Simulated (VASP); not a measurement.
Calculation: PBE GGA, VASP's PBE PAW potentials (set 64) (plane waves; VASP).

The input files of a VASP run:

### KPOINTS
```
Automatic mesh
0
G
 10 10 6
```

### POSCAR
```
ZrSe2
1
    1.8036239561    -3.1239692131     0.0000000000
    1.8036239561     3.1239692131    -0.0000000000
    0.0000000000    -0.0000000000     5.7219214867
Zr Se
1 2
Direct
  0.0000000000   0.0000000000   0.0000000000
  0.3333330000   0.6666670000   0.2846801151
  0.6666670000   0.3333330000   0.7153198849
```

### INCAR
```
# general
SYSTEM   =  ZrSe2
PREC     =  Accurate
ENCUT    =  500
LREAL    =  .False.   # projection in real space or not
LASPH    =  .True.

# electronic loop
EDIFF    =  1E-6
NELM     =  100   # most electronic steps
ALGO     =  Normal   # blocked Davidson
LMAXMIX  =  4   # l cut-off of mixed one-centre charges

# smearing
ISMEAR   =  1   # Methfessel-Paxton
SIGMA    =  0.1   # width (eV)

# functional
GGA      =  PE   # PBE

# ions
IBRION   =  2
NSW      =  40   # most ionic steps
ISIF     =  3   # ions, shape and volume
EDIFFG   =  -0.02   # ionic stop
PSTRESS  =  100   # kbar

# output
LWAVE    =  .False.
LCHARG   =  .False.
```

POTCAR, in this order: Zr_sv Se (PBE.64 set). Program: vasp_std.

What VASP printed:

File OSZICAR:
```
       N       E                     dE             d eps       ncg     rms          rms(c)
DAV:   1     0.167508716775E+03    0.16751E+03   -0.11974E+04  2304   0.136E+03
DAV:   2    -0.113959197210E+02   -0.17890E+03   -0.17680E+03  3032   0.310E+02
DAV:   3    -0.202337613239E+02   -0.88378E+01   -0.88237E+01  3968   0.625E+01
DAV:   4    -0.204031098196E+02   -0.16935E+00   -0.16929E+00  3032   0.794E+00
DAV:   5    -0.204066433847E+02   -0.35336E-02   -0.35335E-02  3608   0.853E-01    0.157E+01
DAV:   6    -0.192919799092E+02    0.11147E+01   -0.60088E+00  2768   0.131E+01    0.672E+00
DAV:   7    -0.192127046754E+02    0.79275E-01   -0.64930E-01  2640   0.445E+00    0.310E+00
DAV:   8    -0.192113075677E+02    0.13971E-02   -0.12258E-01  3208   0.218E+00    0.619E-01
DAV:   9    -0.192116163601E+02   -0.30879E-03   -0.14108E-02  2896   0.929E-01    0.203E-01
DAV:  10    -0.192118096187E+02   -0.19326E-03   -0.82317E-04  3456   0.237E-01    0.735E-02
DAV:  11    -0.192117957888E+02    0.13830E-04   -0.29938E-05  2776   0.359E-02    0.276E-02
DAV:  12    -0.192118057391E+02   -0.99504E-05   -0.19475E-05  2944   0.406E-02    0.547E-03
DAV:  13    -0.192118054258E+02    0.31334E-06   -0.65470E-07  2096   0.701E-03
   1 F= -.15187286E+02 E0= -.15187279E+02  d E =-.151873E+02
```

### OUTCAR
```
------------------------ aborting loop because EDIFF is reached ----------------------------------------
  FORCE on cell =-STRESS in cart. coord.  units (eV):
  Direction    XX          YY          ZZ          XY          YZ          ZX
  --------------------------------------------------------------------------------------
  Total        3.9954804      3.9954827      3.9946505     -0.0000000     -0.0000000     -0.0000000
  in kB       99.2784431     99.2784993     99.2578206     -0.0000000     -0.0000000     -0.0000000
  external PRESSURE =      -0.7284123 kB  Pullay stress =     100.0000000 kB
  volume of cell :       64.48
      direct lattice vectors                 reciprocal lattice vectors
     1.803623956 -3.123969213  0.000000000     0.277219649 -0.160052794  0.000000000
     1.803623956  3.123969213  0.000000000     0.277219649  0.160052794  0.000000000
     0.000000000  0.000000000  5.721921487     0.000000000  0.000000000  0.174766467
  FREE ENERGIE OF THE ION-ELECTRON SYSTEM (eV)
  ---------------------------------------------------
  free  energy   TOTEN  =       -19.2118054258 eV

  energy  without entropy=      -19.2117855581  energy(sigma->0) =      -19.21179880
  enthalpy is  TOTEN    =       -15.1872858157 eV   P V=        4.0245196101

 reached required accuracy - stopping structural energy minimisation
```
(Selected blocks of OUTCAR.)

Without a dispersion term in the relaxation, distances and binding between the weakly bound layers, chains or molecules are unreliable, and so is what depends on them.

The compound is ZrSe2 in the 1T layered structure. It was relaxed first under an external pressure of 10 GPa.
